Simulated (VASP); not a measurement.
VASP ran on this input.

File POSCAR:
```
K3Sb
1.0
  0.0000000000   4.2275650000   4.2275650000
  4.2275650000   0.0000000000   4.2275650000
  4.2275650000   4.2275650000   0.0000000000
K Sb
3 1
Cart
  4.2275650000   4.2275650000   4.2275650000
  6.3413475000   6.3413475000   6.3413475000
  2.1137825000   2.1137825000   2.1137825000
  0.0000000000   0.0000000000   0.0000000000
```

### KPOINTS
```
Regular mesh
0
gamma
 7 7 7
0 0 0
```

**INCAR**
```
! general
SYSTEM   =  K3Sb
PREC     =  Accurate
ENCUT    =  300
LREAL    =  .FALSE.
LASPH    =  .TRUE.

! electronic loop
EDIFF    =  1E-6
NELM     =  100
ALGO     =  Normal
LMAXMIX  =  4

! smearing
ISMEAR   =  0
SIGMA    =  0.01

! ions
ISIF     =  2

! output
LWAVE    =  .FALSE.
LCHARG   =  .FALSE.
```

POTCAR, in this order: K_sv Sb (LDA.64 set). Program: vasp_std.

**Question.** Translate this LDA calculation to the unnamed code.

**Answer.** One equivalent input (not run):
Unnamed-code input:
```yaml
crystal:
  lattice:
    - [0.0000000, 4.2275650, 4.2275650]
    - [4.2275650, 0.0000000, 4.2275650]
    - [4.2275650, 4.2275650, 0.0000000]
  atoms:
    - { symbol: K, position: [0.5000000, 0.5000000, 0.5000000] }
    - { symbol: K, position: [0.7500000, 0.7500000, 0.7500000] }
    - { symbol: K, position: [0.2500000, 0.2500000, 0.2500000] }
    - { symbol: Sb, position: [0.0000000, 0.0000000, 0.0000000] }
kpoints:
  mp_grid: { grid: [7, 7, 7] }
hamiltonian:
  xc: lda
  pseudopotentials: { kind: paw }
scf:
  occupations: { method: gaussian, width: 0.01 }
  max_iter: 100
output: { forces: true, stress: true, eigenvalues: true }
```
Limits of the translation: each code has its own PAW files, so the cut-off isn't converted (ENCUT is set for VASP's; basis.ecutwfc is left out, and the unnamed code then takes the one that its files recommend); the unnamed code stops its SCF on the density residual and VASP on the energy change (EDIFF); the unnamed code's lda is the Perdew-Wang form, while the LDA potentials of VASP carry Perdew-Zunger's.

The structure comes from a computed database's K3Sb entry (Fm-3m); how it stands against other phases isn't given here. The cell was not relaxed at this level. The run is one of a series of settings (GGA removed, POTCAR K_sv Sb (LDA.64 set) against the base run), some of them coarse on purpose.
